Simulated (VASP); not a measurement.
# Sc4MoS2 (an interface model) in VASP: single point with PBEsol+D4

Aim: the single point of Sc4MoS2 (an interface model) with PBEsol+D4.

Everything below comes from runs of VASP 6.6.1. Logs are shortened: lines on timing, memory, paths and dates and some standing lists are left out, and cuts for length are marked.

## 1. The structure

The cell holds a interface, 7 atoms: a = 3.125 Å, b = 3.125 Å, c = 27.614 Å, α = 90.00°, β = 90.00°, γ = 120.00°.

The cell was built by a generator and needn't be a form met in nature.

## 2. Single point, PBEsol+D4

INCAR

```
SYSTEM = Sc4MoS2
  ALGO = Fast
  DIPOL = 0.5 0.5 0.508
  EDIFF = 1E-6
  ENCUT = 520
  GGA = PS
  IDIPOL = 3
  ISIF = 2
  ISMEAR = 1
  IVDW = 13
  LASPH = .TRUE.
  LCHARG = .FALSE.
  LDIPOL = .TRUE.
  LREAL = .FALSE.
  LWAVE = .FALSE.
  NBANDS = 44
  NELM = 100
  PREC = Accurate
  SIGMA = 0.1
```

KPOINTS

```
k-points
0
G
  18 18 1
  0 0 0
```

POSCAR

```
Sc4MoS2
1.0
    3.1251708047      0.0000000000      0.0000000000
   -1.5625854024      2.7064773081      0.0000000000
    0.0000000000      0.0000000000     27.6140224765
Sc S Mo
4 2 1
Direct
    0.6666666667      0.3333333333      0.2534943979
    0.3333333333      0.6666666667      0.3462980647
    0.6666666667      0.3333333333      0.4402750875
    0.3333333333      0.6666666667      0.5365454042
    0.6666666667      0.3333333333      0.6015458961
    0.6666666667      0.3333333333      0.7179839918
    0.3333333333      0.6666666667      0.6618635212
```

Potentials or basis: VASP PAW PBE potentials, release 64 (Sc_sv, S, Mo_sv).

Started as:

```bash
> cat potpaw_PBE.64/Sc_sv/POTCAR potpaw_PBE.64/S/POTCAR potpaw_PBE.64/Mo_sv/POTCAR > POTCAR
> mpirun -np 1 vasp_std > vasp.out
```

OUTCAR:

```text
SYSTEM = Sc4MoS2
   EDIFF = 1E-6
   ENCUT = 520
   GGA = PS
   ISIF = 2
   ISMEAR = 1
   IVDW = 13
   LASPH = .TRUE.
   LREAL = .FALSE.
   NELM = 100
   PREC = Accurate

 ion  position               nearest neighbor table
   1  0.667  0.333  0.253-   2 3.13   2 3.13   2 3.13
   2  0.333  0.667  0.346-   1 3.13   1 3.13   1 3.13   3 3.16   3 3.16   3 3.16
   3  0.667  0.333  0.440-   2 3.16   2 3.16   2 3.16   4 3.21   4 3.21   4 3.21
   4  0.333  0.667  0.537-   5 2.55   5 2.55   5 2.55   3 3.21   3 3.21   3 3.21   7 3.46
   5  0.667  0.333  0.602-   7 2.46   7 2.46   7 2.46   4 2.55   4 2.55   4 2.55
   6  0.667  0.333  0.718-   7 2.38   7 2.38   7 2.38
   7  0.333  0.667  0.662-   6 2.38   6 2.38   6 2.38   5 2.46   5 2.46   5 2.46   4 3.46

  LATTYP: Found a hexagonal cell.
 ALAT       =     3.1251708047
 C/A-ratio  =     8.8360042385

  Lattice vectors:

 A1 = (   3.1251708047,   0.0000000000,   0.0000000000)
 A2 = (  -1.5625854024,   2.7064773081,   0.0000000000)
 A3 = (   0.0000000000,   0.0000000000,  27.6140224765)

Analysis of symmetry for initial positions (statically):
=====================================================================
 Subroutine PRICEL returns:
 Original cell was already a primitive cell.

 Routine SETGRP: Setting up the symmetry group for a
 hexagonal supercell.

 Subroutine GETGRP returns: Found  6 space group operations
 (whereof  6 operations were pure point group operations)
 out of a pool of 24 trial point group operations.

The static configuration has the point symmetry C_3v.

Analysis of symmetry for dynamics (positions and initial velocities):
=====================================================================
 Subroutine PRICEL returns:
 Original cell was already a primitive cell.

 Routine SETGRP: Setting up the symmetry group for a
 hexagonal supercell.

 Subroutine GETGRP returns: Found  6 space group operations
 (whereof  6 operations were pure point group operations)
 out of a pool of 24 trial point group operations.

The dynamic configuration has the point symmetry C_3v.

 Subroutine INISYM returns: Found  6 space group operations
 (whereof  6 operations are pure point group operations),
 and found     1 'primitive' translations

[... 115 lines left out ...]
   NELECT =      70.0000    total number of electrons
   NUPDOWN=      -1.0000    fix difference up-down
   EMIN   =  10.00;   EMAX   =-10.00  energy-range for DOS
   EFERMI =   0.00;   METHOD = LEGACY
   ISMEAR =     1;   SIGMA  =   0.10  broadening in eV -4-tet -1-fermi 0-gaus
   EFERMI_NEDOS =   21; number of points for ismear=-14 and -15
   IALGO  =     68    algorithm
   IMIX   =      4    mixing-type and parameters
     AMIX     =   0.40;   BMIX     =  1.00
     AMIX_MAG =   1.60;   BMIX_MAG =  1.00
  volume/ion in A,a.u.               =      33.37       225.17
  Fermi-wavevector in a.u.,A,eV,Ry     =   1.095565  2.070318 16.330572  1.200263
  Thomas-Fermi vector in A             =   2.231891
   LORBIT       =      0    0 simple, 1 ext, 2 COOP (PROOUT), +10 PAW based schemes
   GGA     = PS    functional components
   LHFCALC =     F    Hartree Fock is set to
   AEXX    =    0.0000 exact exchange contribution
   IVDW    =    13    specifies the selected vdW correction
   LEPSILON=     F    determine dielectric tensor
   LRPA    =     F    only Hartree local field effects (RPA)
 non-spin polarized calculation
 RMM-DIIS sequential band-by-band and
 Methfessel and Paxton  Order N= 1 SIGMA  =   0.10
  energy-cutoff  :      520.00
  volume of cell :      233.57
 maximum number of plane-waves:      6332
 NGX is ok and might be reduce to    24
   NGX = 11   NGY = 11   NGZ =103

 dipolmoment           0.000000      0.000000     -0.011379 electrons x Angstroem

 number of electron      70.0000010 magnetization

 dipolmoment           0.000000      0.000000      0.041188 electrons x Angstroem

 Free energy of the ion-electron system (eV)
  ---------------------------------------------------
  ext. energy  EPLUGINS =         0.00000000
  ---------------------------------------------------
  free energy    TOTEN  =       -49.44073378 eV

  energy without entropy =      -49.43595217  energy(sigma->0) =      -49.43913991

 E-fermi :   1.9122     XC(G=0):  -6.7642

 val. band max:        1.9077708673   @ k =   0.2778   0.2222   0.0000
 cond. band min:       1.9131000802   @ k =   0.3333   0.1667   0.0000
 fundamental gap:      0.0053292129
 Fermi energy:         1.9121597031

 k-point     1 :       0.0000    0.0000    0.0000
  band No.  band energies     occupation
      1     -60.0747      2.00000
      2     -47.3685      2.00000
      3     -47.0455      2.00000
      4     -46.9691      2.00000
      5     -46.8502      2.00000
      6     -34.3488      2.00000
[... 1117 lines left out ...]
     43       3.8296     -0.00000
     44       4.2481      0.00000

 [... further k-points ...]

------------------------ aborting loop because EDIFF is reached ----------------------------------------

 vacuum level on the upper side and lower side of the slab       (xc-potential included)         0.203        -0.665

  DFT-D4 for vdW energy calculation

  Edisp (eV):   -1.33224

  FORCE on cell =-STRESS in cart. coord.  units (eV):
  Direction    XX          YY          ZZ          XY          YZ          ZX
  --------------------------------------------------------------------------------------
  -------------------------------------------------------------------------------------
  Total       3.34344     3.34344     0.02322    -0.00000    -0.00000     0.00000
  in kB      22.93488    22.93488     0.15928    -0.00000    -0.00000     0.00000
  external pressure =       15.34 kB  Pullay stress =        0.00 kB

 VOLUME and BASIS-vectors are now :
 -----------------------------------------------------------------------------
  energy-cutoff  :      520.00
  volume of cell :      233.57
      direct lattice vectors                 reciprocal lattice vectors
     3.125170805  0.000000000  0.000000000     0.319982511  0.184741989  0.000000000
    -1.562585402  2.706477308  0.000000000     0.000000000  0.369483977  0.000000000
     0.000000000  0.000000000 27.614022477     0.000000000  0.000000000  0.036213485

 POSITION                                       TOTAL-FORCE (eV/Angst)
 -----------------------------------------------------------------------------------
      1.56259      0.90216      7.00000        -0.000000      0.000000      0.002741
     -0.00000      1.80432      9.56268        -0.000000     -0.000000     -0.003308
      1.56259      0.90216     12.15777        -0.000000     -0.000000     -0.008428
     -0.00000      1.80432     14.81618        -0.000000     -0.000000     -0.003291
      1.56259      0.90216     16.61110        -0.000000     -0.000000     -0.034911
      1.56259      0.90216     19.82643         0.000000     -0.000000     -0.010839
     -0.00000      1.80432     18.27671         0.000000     -0.000000      0.058037
 -----------------------------------------------------------------------------------
    total drift:                                0.000000     -0.000000      0.000339

  FREE ENERGIE OF THE ION-ELECTRON SYSTEM (eV)
  ---------------------------------------------------
  free  energy   TOTEN  =       -50.7729785283 eV

  energy  without entropy=      -50.7681969214  energy(sigma->0) =      -50.77138466

 vacuum level on the upper side and lower side of the slab         6.310         5.413
```

Run time: 13 min. Hardware: 1 thread of AMD EPYC 9R45 (Zen 5), shared host; peak memory 0.53 GiB.

What came out:

| Item | Value |
| --- | --- |
| Free energy | -50.7730 eV |
| Largest force | 0.058 eV/Å |
| Band gap on the k mesh | none (metal or under the smearing width) |
| Dispersion energy per atom | -0.190 eV |

Forces on the atoms (eV/Å):
```
Sc   0.000  0.000  0.003
Sc   0.000  0.000 -0.003
Sc   0.000  0.000 -0.008
Sc   0.000  0.000 -0.003
S    0.000  0.000 -0.035
S    0.000  0.000 -0.011
Mo   0.000  0.000  0.058
```

Caveat: the PAW data sets were made with another functional, which shifts forces and pressure a little.
